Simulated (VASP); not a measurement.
These are PBE GGA + U (Dudarev), VASP's PBE PAW potentials (set 64) (plane waves; VASP) values and carry that method's errors.

A VASP calculation is set up with these files.

File KPOINTS:
```
K-points
0
G
 6 6 6
```

### POSCAR
```
V2O3
1
    2.4732370000     1.4279240000     4.5005950000
   -2.4732370000     1.4279240000     4.5005950000
    0.0000000000    -2.8558480000     4.5005950000
V O
4 6
Direct
  0.3521600000   0.3521600000   0.3521600000
  0.1478400000   0.1478400000   0.1478400000
  0.6478400000   0.6478400000   0.6478400000
  0.8521600000   0.8521600000   0.8521600000
  0.5561000000   0.9439000000   0.2500000000
  0.2500000000   0.5561000000   0.9439000000
  0.9439000000   0.2500000000   0.5561000000
  0.4439000000   0.0561000000   0.7500000000
  0.7500000000   0.4439000000   0.0561000000
  0.0561000000   0.7500000000   0.4439000000
```

INCAR:
```
PREC = Accurate
LCHARG = .FALSE.
LDAUU = 3.25 0
ISPIN = 2   # spin-polarised
ENCUT = 320
GGA = PE   # PBE
LREAL = .FALSE.
LDAUJ = 0 0
NELM = 100   # most electronic steps
LMAXMIX = 4
ISMEAR = -1   # Fermi-Dirac
LDAU = .TRUE.
LASPH = .TRUE.   # aspherical one-centre terms
LDAUL = 2 -1
ALGO = Normal   # blocked Davidson
SIGMA = 0.1   # width (eV)
EDIFF = 1E-6   # SCF stop (eV)
SYSTEM = V2O3
LDAUTYPE = 2   # Dudarev
ISIF = 2   # forces and stress, cell fixed
MAGMOM = 4*2.0 6*0.0
LORBIT = 11   # lm-projected
LWAVE = .FALSE.
```

POTCAR, in this order: V_sv O (PBE.64 set). Program: vasp_std.

The resulting files:

File OUTCAR:
```
 ion  position               nearest neighbor table
   1  0.352  0.352  0.352-   9 1.93   8 1.93  10 1.93   7 2.05   6 2.05   5 2.05   2 2.76   3 2.90
                             3 2.90   3 2.90
   2  0.148  0.148  0.148-  10 1.93   8 1.93   9 1.93   7 2.05   6 2.05   5 2.05   1 2.76   4 2.90
                             4 2.90   4 2.90
   3  0.648  0.648  0.648-   6 1.93   5 1.93   7 1.93   9 2.05  10 2.05   8 2.05   4 2.76   1 2.90
                             1 2.90   1 2.90
   4  0.852  0.852  0.852-   7 1.93   5 1.93   6 1.93   9 2.05  10 2.05   8 2.05   3 2.76   2 2.90
                             2 2.90   2 2.90
   5  0.556  0.944  0.250-   3 1.93   4 1.93   1 2.05   2 2.05
   6  0.250  0.556  0.944-   3 1.93   4 1.93   1 2.05   2 2.05
   7  0.944  0.250  0.556-   4 1.93   3 1.93   1 2.05   2 2.05
   8  0.444  0.056  0.750-   1 1.93   2 1.93   3 2.05   4 2.05
   9  0.750  0.444  0.056-   1 1.93   2 1.93   3 2.05   4 2.05
  10  0.056  0.750  0.444-   2 1.93   1 1.93   3 2.05   4 2.05
  LATTYP: Found a trigonal (rhomboedric) cell.
 ALAT       =     5.3302179657
 COS(alpha) =     0.5694024761
 Subroutine PRICEL returns:
 Original cell was already a primitive cell.
 Subroutine GETGRP returns: Found 12 space group operations
The static configuration has the point symmetry S_6 .
 The point group associated with its full space group is D_3d.
The dynamic configuration has the point symmetry S_6 .
The overall configuration has the point symmetry S_6 .
 Subroutine INISYM returns: Found 12 space group operations
 Subroutine IBZKPT returns following result:
 Found     32 irreducible k-points:

 Following reciprocal coordinates:
            Coordinates               Weight
  0.000000  0.000000  0.000000      1.000000
  0.166667  0.000000  0.000000      6.000000
  0.333333  0.000000 -0.000000      6.000000
  0.500000 -0.000000  0.000000      3.000000
  0.166667  0.166667  0.000000      6.000000
  0.333333  0.166667 -0.000000     12.000000
  0.500000  0.166667  0.000000     12.000000
 -0.333333  0.166667  0.000000     12.000000
 -0.166667  0.166667  0.000000      6.000000
  0.333333  0.333333 -0.000000      6.000000
  0.500000  0.333333  0.000000     12.000000
 -0.333333  0.333333  0.000000      6.000000
  0.500000  0.500000 -0.000000      3.000000
  0.166667  0.166667  0.166667      2.000000
  0.333333  0.166667  0.166667      6.000000
  0.500000  0.166667  0.166667      6.000000
 -0.333333  0.166667  0.166667      6.000000
 -0.166667  0.166667  0.166667      6.000000
  0.333333  0.333333  0.166667      6.000000
  0.500000  0.333333  0.166667     12.000000
 -0.333333  0.333333  0.166667     12.000000
 -0.166667  0.333333  0.166667     12.000000
  0.500000  0.500000  0.166667      6.000000
 -0.333333  0.500000  0.166667     12.000000
 -0.166667  0.500000  0.166667      6.000000
 -0.333333 -0.333333  0.166667      6.000000
  0.333333  0.333333  0.333333      2.000000
  0.500000  0.333333  0.333333      6.000000
 -0.333333  0.333333  0.333333      6.000000
  0.500000  0.500000  0.333333      6.000000
 -0.333333  0.500000  0.333333      6.000000
  0.500000  0.500000  0.500000      1.000000
   k-points           NKPTS =     32   k-points in BZ     NKDIM =     32   number of bands    NBANDS=     56
   number of dos      NEDOS =    301   number of ions     NIONS =     10
   total plane-waves  NPLWV =  32768
   dimension x,y,z NGX =    32 NGY =   32 NGZ =   32
   dimension x,y,z NGXF=    64 NGYF=   64 NGZF=   64
   ions per type =               4   6
   PREC   = accura    normal or accurate (medium, high low for compatibility)
   ISTART =      0    job   : 0-new  1-cont  2-samecut
   ICHARG =      2    charge: 1-file 2-atom 10-const
   ISPIN  =      2    spin polarized calculation?
   LNONCOLLINEAR =      F non collinear calculations
   LSORBIT =      F    spin-orbit coupling
...
```

**OSZICAR**
```
       N       E                     dE             d eps       ncg     rms          rms(c)
DAV:   1     0.105558881432E+04    0.10556E+04   -0.39717E+04  7640   0.127E+03
DAV:   2     0.520438316541E+01   -0.10504E+04   -0.10043E+04  8024   0.478E+02
DAV:   3    -0.920554737477E+02   -0.97260E+02   -0.95804E+02  8176   0.152E+02
DAV:   4    -0.944656856787E+02   -0.24102E+01   -0.23163E+01  9016   0.227E+01
DAV:   5    -0.945019927187E+02   -0.36307E-01   -0.36196E-01  8344   0.283E+00    0.545E+01
DAV:   6    -0.781800058423E+02    0.16322E+02   -0.13760E+02  8824   0.667E+01    0.222E+01
DAV:   7    -0.787049186953E+02   -0.52491E+00   -0.16210E+01  8928   0.260E+01    0.180E+01
DAV:   8    -0.792446419673E+02   -0.53972E+00   -0.16660E+00  8632   0.763E+00    0.762E+00
DAV:   9    -0.795301020369E+02   -0.28546E+00   -0.62394E-01  8440   0.479E+00    0.233E+00
DAV:  10    -0.795878104696E+02   -0.57708E-01   -0.74167E-02  8440   0.189E+00    0.110E+00
DAV:  11    -0.796139262068E+02   -0.26116E-01   -0.13686E-02  8168   0.649E-01    0.518E-01
DAV:  12    -0.796239769606E+02   -0.10051E-01   -0.10118E-02  8704   0.524E-01    0.264E-01
DAV:  13    -0.796247830437E+02   -0.80608E-03   -0.11741E-03  7856   0.214E-01    0.754E-02
DAV:  14    -0.796248238716E+02   -0.40828E-04   -0.78741E-05  8632   0.464E-02    0.402E-02
DAV:  15    -0.796248326923E+02   -0.88207E-05   -0.14482E-05  8208   0.205E-02    0.179E-02
DAV:  16    -0.796248385923E+02   -0.59000E-05   -0.31590E-06  5984   0.124E-02    0.910E-03
DAV:  17    -0.796248393439E+02   -0.75166E-06   -0.14551E-06  5168   0.755E-03
   1 F= -.79624839E+02 E0= -.79620014E+02  d E =-.965009E-02  mag=     8.0000
```

**OUTCAR**
```
------------------------ aborting loop because EDIFF is reached ----------------------------------------
  FORCE on cell =-STRESS in cart. coord.  units (eV):
  Direction    XX          YY          ZZ          XY          YZ          ZX
  --------------------------------------------------------------------------------------
  Total       -1.2359982     -1.2359981     -2.2128433      0.0000000      0.0000000      0.0000000
  in kB      -20.7652141    -20.7652127    -37.1765634      0.0000000      0.0000000      0.0000000
  external PRESSURE =     -26.2356634 kB  Pullay stress =       0.0000000 kB
  volume of cell :       95.37
      direct lattice vectors                 reciprocal lattice vectors
     2.473237000  1.427924000  4.500595000     0.202164208  0.116719564  0.074064281
    -2.473237000  1.427924000  4.500595000    -0.202164208  0.116719564  0.074064281
     0.000000000 -2.855848000  4.500595000     0.000000000 -0.233439128  0.074064281
  FREE ENERGIE OF THE ION-ELECTRON SYSTEM (eV)
  ---------------------------------------------------
  free  energy   TOTEN  =       -79.6248393439 eV

  energy  without entropy=      -79.6151892564  energy(sigma->0) =      -79.62001430

 total charge

# of ion       s       p       d       tot
------------------------------------------
    1        2.251   6.278   2.992  11.521
    2        2.251   6.278   2.992  11.521
    3        2.251   6.278   2.992  11.521
    4        2.251   6.278   2.992  11.521
    5        1.641   3.629   0.000   5.270
    6        1.641   3.629   0.000   5.270
    7        1.641   3.629   0.000   5.270
    8        1.641   3.629   0.000   5.270
    9        1.641   3.629   0.000   5.270
   10        1.641   3.629   0.000   5.270
--------------------------------------------------
tot         18.848  46.885  11.969  77.702

 magnetization (x)

# of ion       s       p       d       tot
------------------------------------------
    1        0.019   0.019   1.880   1.918
    2        0.019   0.019   1.880   1.918
    3        0.019   0.019   1.880   1.918
    4        0.019   0.019   1.880   1.918
    5       -0.003  -0.014   0.000  -0.017
    6       -0.003  -0.014   0.000  -0.017
    7       -0.003  -0.014   0.000  -0.017
    8       -0.003  -0.014   0.000  -0.017
    9       -0.003  -0.014   0.000  -0.017
   10       -0.003  -0.014   0.000  -0.017
--------------------------------------------------
tot          0.061  -0.007   7.519   7.573
```
(Selected blocks of OUTCAR.)

At this cut-off the stress carries a Pulay error, which pulls relaxed volumes low. The moments were started parallel, and other spin orders were not tried in this run.

The structure was generated: V2O3 was put into an ordered model structure, which need not be its known phase. The cell was not relaxed at this level. The run is one of a series of settings (ENCUT = 320 against the base run), some of them coarse on purpose. A gapless solution with U can be a metastable orbital state.
